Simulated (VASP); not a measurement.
**A slab model of KNbO3 (001), KO below and NbO2 above, 3 units**

Wanted: how KNbO3 (001), KO below and NbO2 above, 3 units relaxes, and what it costs to take an electron out.

Method: PBE; plane waves and PAW (K_pv, O, Nb_pv), in VASP 6.6.1.

### Step 1. The structure

The cell holds 15 atoms: 3 K, 9 O and 3 Nb. Cell: a = 4.020 Å, b = 4.020 Å, c = 28.050 Å, α = 90.0°, β = 90.0°, γ = 90.0°. It derives from KNbO3 (perovskite KNbO3). Vacuum lies along c.

### Step 2. Surface relaxation

All atoms relax at the fixed cell.

Contents of INCAR:

```
SYSTEM = KNbO3
PREC = Normal
ENCUT = 400
EDIFF = 1E-05
NELM = 120
ISMEAR = -1
SIGMA = 0.03
LREAL = Auto
ALGO = Fast
GGA = PE
NBANDS = 69
LASPH = .TRUE.
LORBIT = 11
LWAVE = .FALSE.
LCHARG = .FALSE.
KPAR = 4
IBRION = 2
NSW = 40
ISIF = 2
EDIFFG = -0.03
POTIM = 0.4
MAXMIX = 40
IDIPOL = 3
LDIPOL = .TRUE.
DIPOL = 0.5 0.5 0.507
```

Contents of POSCAR:

```
KNbO3
1.0
    4.0200000000      0.0000000000      0.0000000000
    0.0000000000      4.0200000000      0.0000000000
    0.0000000000      0.0000000000     28.0500000000
K O Nb
3 9 3
Direct
    0.0000000000      0.0000000000      0.3208556150
    0.0000000000      0.0000000000      0.4641711230
    0.0000000000      0.0000000000      0.6074866310
    0.5000000000      0.5000000000      0.3208556150
    0.0000000000      0.5000000000      0.3925133690
    0.5000000000      0.0000000000      0.3925133690
    0.5000000000      0.5000000000      0.4641711230
    0.0000000000      0.5000000000      0.5358288770
    0.5000000000      0.0000000000      0.5358288770
    0.5000000000      0.5000000000      0.6074866310
    0.0000000000      0.5000000000      0.6791443850
    0.5000000000      0.0000000000      0.6791443850
    0.5000000000      0.5000000000      0.3925133690
    0.5000000000      0.5000000000      0.5358288770
    0.5000000000      0.5000000000      0.6791443850
```

Contents of KPOINTS:

```
Automatic mesh
0
Gamma
8 8 1
0 0 0
```

PAW data sets: K_pv, O and Nb_pv (PBE family, release 64).

Command:

```bash
mpirun -np 4 vasp_std
```

Output:

```text
[banner, memory and clock lines left out]
running    4 mpi-ranks, on    1 nodes
[...]
LDA part: xc-table for (Slater+PW92), standard interpolation
 POSCAR, INCAR and KPOINTS ok, starting setup
[...]
entering main loop
       N       E                     dE             d eps       ncg     rms          rms(c)
DAV:   1     0.116670290410E+04    0.11667E+04   -0.44668E+04  2214   0.115E+03
DAV:   2     0.472546234491E+02   -0.11194E+04   -0.10831E+04  2802   0.489E+02
DAV:   3    -0.136926219034E+03   -0.18418E+03   -0.18198E+03  3164   0.171E+02
DAV:   4    -0.143349744095E+03   -0.64235E+01   -0.64031E+01  3244   0.403E+01
[...]
RMM:  35    -0.111609615078E+03   -0.34518E-04   -0.17547E-05  1327   0.284E-02    0.382E-02
RMM:  36    -0.111609639510E+03   -0.24432E-04   -0.94323E-06  1289   0.143E-02    0.503E-02
RMM:  37    -0.111609645650E+03   -0.61403E-05   -0.35859E-06  1241   0.133E-02
   1 F= -.11160965E+03 E0= -.11159559E+03  d E =-.111610E+03
[... from here on, the cycles between the ionic steps are left out ...]
   2 F= -.11304903E+03 E0= -.11304903E+03  d E =-.143939E+01
[...]
|     The electronic self-consistency was not achieved in the given           |
   4 F= -.11315110E+03 E0= -.11315110E+03  d E =-.154145E+01
   7 F= -.11333642E+03 E0= -.11333642E+03  d E =-.962271E-01
  10 F= -.11340208E+03 E0= -.11340208E+03  d E =-.636826E-01
  13 F= -.11344471E+03 E0= -.11344471E+03  d E =-.225880E-01
  16 F= -.11349844E+03 E0= -.11349844E+03  d E =-.763118E-01
  19 F= -.11355513E+03 E0= -.11355513E+03  d E =-.566934E-01
  22 F= -.11358009E+03 E0= -.11358009E+03  d E =-.227779E-01
  25 F= -.11360032E+03 E0= -.11360032E+03  d E =-.202260E-01
  28 F= -.11363069E+03 E0= -.11363069E+03  d E =-.129856E-01
  31 F= -.11363589E+03 E0= -.11363589E+03  d E =-.205356E-02
  34 F= -.11364081E+03 E0= -.11364081E+03  d E =-.696927E-02
  37 F= -.11364436E+03 E0= -.11364436E+03  d E =-.608224E-03
  39 F= -.11364541E+03 E0= -.11364541E+03  d E =-.603717E-03
  40 F= -.11364638E+03 E0= -.11364638E+03  d E =-.157683E-02
[...]
opt :   1.1754  next Energy=  -113.646405 (dE=-0.160E-02)
```

Wall time 18 min (4 MPI ranks of Intel Xeon 6975P-C (Granite Rapids), shared host); peak memory 1.6 GiB.

The logs omit lines about the potential files and the build; timing stands in the text.

OUTCAR, selected parts (step 2):

```text
 dipolmoment           0.000000      0.000000      0.249430 electrons x Angstroem

 k-point     1 :       0.0000    0.0000    0.0000
  band No.  band energies     occupation
    ...
     50      -3.4073      2.00000
     51      -3.3978      2.00000
     52      -3.3978      2.00000
     53      -2.8124      2.00000
     54      -2.8124      2.00000
     55      -1.1906      0.00001
     56      -1.0948      0.00000
     57      -0.6599      0.00000
     58       0.1229      0.00000
     59       0.1229      0.00000
    ...

  Total       -7.4367591     -7.4367591     -4.4506392      0.0000000      0.0000000      0.0000000
  in kB      -26.2850813    -26.2850813    -15.7306983      0.0000000      0.0000000      0.0000000
  external PRESSURE =     -22.7669536 kB  Pullay stress =       0.0000000 kB

 POSITION                                       TOTAL-FORCE (eV/Angst)
 -----------------------------------------------------------------------------------
      0.00000      0.00000      8.65692         0.000000      0.000000     -0.022576
      0.00000      0.00000     12.88996        -0.000000      0.000000     -0.025375
      0.00000      0.00000     17.15922        -0.000000      0.000000      0.004327
      2.01000      2.01000      8.81953         0.000000      0.000000     -0.058645
      0.00000      2.01000     10.87487        -0.000000      0.000000     -0.012494
      2.01000      0.00000     10.87487        -0.000000      0.000000     -0.012494
      2.01000      2.01000     13.05797        -0.000000      0.000000     -0.024624
      0.00000      2.01000     15.12783         0.000000      0.000000     -0.006618
      2.01000      0.00000     15.12783        -0.000000      0.000000     -0.006618
      2.01000      2.01000     17.28950         0.000000      0.000000     -0.036491
      0.00000      2.01000     19.40200        -0.000000      0.000000      0.027894
      2.01000      0.00000     19.40200        -0.000000      0.000000      0.027894
      2.01000      2.01000     10.66778         0.000000     -0.000000     -0.009769
      2.01000      2.01000     14.91167        -0.000000      0.000000      0.106750
      2.01000      2.01000     19.12804        -0.000000     -0.000000      0.048840
 -----------------------------------------------------------------------------------
    total drift:                               -0.000000      0.000000      0.036334

  FREE ENERGIE OF THE ION-ELECTRON SYSTEM (eV)
  ---------------------------------------------------
  free  energy   TOTEN  =      -113.6463845895 eV

  energy  without entropy=     -113.6463845056  energy(sigma->0) =     -113.64638455

 vacuum level on the upper side and lower side of the slab         3.404         0.564

[... 19 further parts left out ...]
[key lines of the parts left out:]
E-fermi :  -1.5712
```

The steps of the relaxation (22 of 40):

| step | energy less that of the first step (eV) | largest force (eV/Å) |
| --- | --- | --- |
| 1 | 0.0000 | 4.0021 |
| 3 | -1.5410 | 1.3808 |
| 5 | -1.5471 | 3.9401 |
| 7 | -1.7268 | 1.3467 |
| 8 | -1.7288 | 1.8213 |
| 10 | -1.7924 | 0.7631 |
| 12 | -1.8125 | 0.6872 |
| 14 | -1.8788 | 0.7682 |
| 16 | -1.8888 | 1.2495 |
| 18 | -1.9317 | 0.8051 |
| 20 | -1.9477 | 0.7318 |
| 21 | -1.9572 | 0.5235 |
| 23 | -1.9824 | 0.5368 |
| 25 | -1.9907 | 1.0493 |
| 27 | -2.0202 | 0.2813 |
| 29 | -2.0236 | 0.1567 |
| 31 | -2.0262 | 0.2864 |
| 33 | -2.0287 | 0.6166 |
| 34 | -2.0312 | 0.3589 |
| 36 | -2.0341 | 0.1051 |
| 38 | -2.0352 | 0.1362 |
| 40 | -2.0367 | 0.1067 |

The atoms that moved most (Å):

| atom | dx | dy | dz | length |
| --- | --- | --- | --- | --- |
| O11 | 0.000 | 0.000 | 0.352 | 0.352 |
| O12 | 0.000 | 0.000 | 0.352 | 0.352 |
| K1 | 0.000 | 0.000 | -0.343 | 0.343 |
| Nb13 | 0.000 | 0.000 | -0.342 | 0.342 |
| O10 | 0.000 | 0.000 | 0.250 | 0.250 |
| O4 | 0.000 | 0.000 | -0.180 | 0.180 |
| O6 | 0.000 | 0.000 | -0.135 | 0.135 |
| O5 | 0.000 | 0.000 | -0.135 | 0.135 |

Final coordinates:

```xyz
15
Lattice="4.0200 0.0000 0.0000 0.0000 4.0200 0.0000 0.0000 0.0000 28.0500" Properties=species:S:1:pos:R:3
K     0.0000    0.0000    8.6569
K     0.0000    0.0000   12.8900
K     0.0000    0.0000   17.1592
O     2.0100    2.0100    8.8195
O     0.0000    2.0100   10.8749
O     2.0100    0.0000   10.8749
O     2.0100    2.0100   13.0580
O     0.0000    2.0100   15.1278
O     2.0100    0.0000   15.1278
O     2.0100    2.0100   17.2895
O     0.0000    2.0100   19.4020
O     2.0100    0.0000   19.4020
Nb    2.0100    2.0100   10.6678
Nb    2.0100    2.0100   14.9117
Nb    2.0100    2.0100   19.1280
```

The run used up its steps with a largest force of 0.11 eV/Å at its last finished step, so it is continued.

(Continued in part 2 of 5.)

[Lines on the potential files, build, host, timing and source positions are cut from VASP's logs without a mark.]

[Logs are printed without paths, hosts, clocks, repeated set-up lines and the standing remarks that a program may print on its own settings, such as how far it seeks lower states.]

[Hosts, paths, dates, database ids (printed as entryN), source tags and the programs' standing remarks are cut or masked in the printed files.]

[Runs that stopped without an error message from VASP are left out.]

[In band tables of VASP the shares of atoms and orbitals are scaled to a sum of 1 inside the atoms' spheres.]
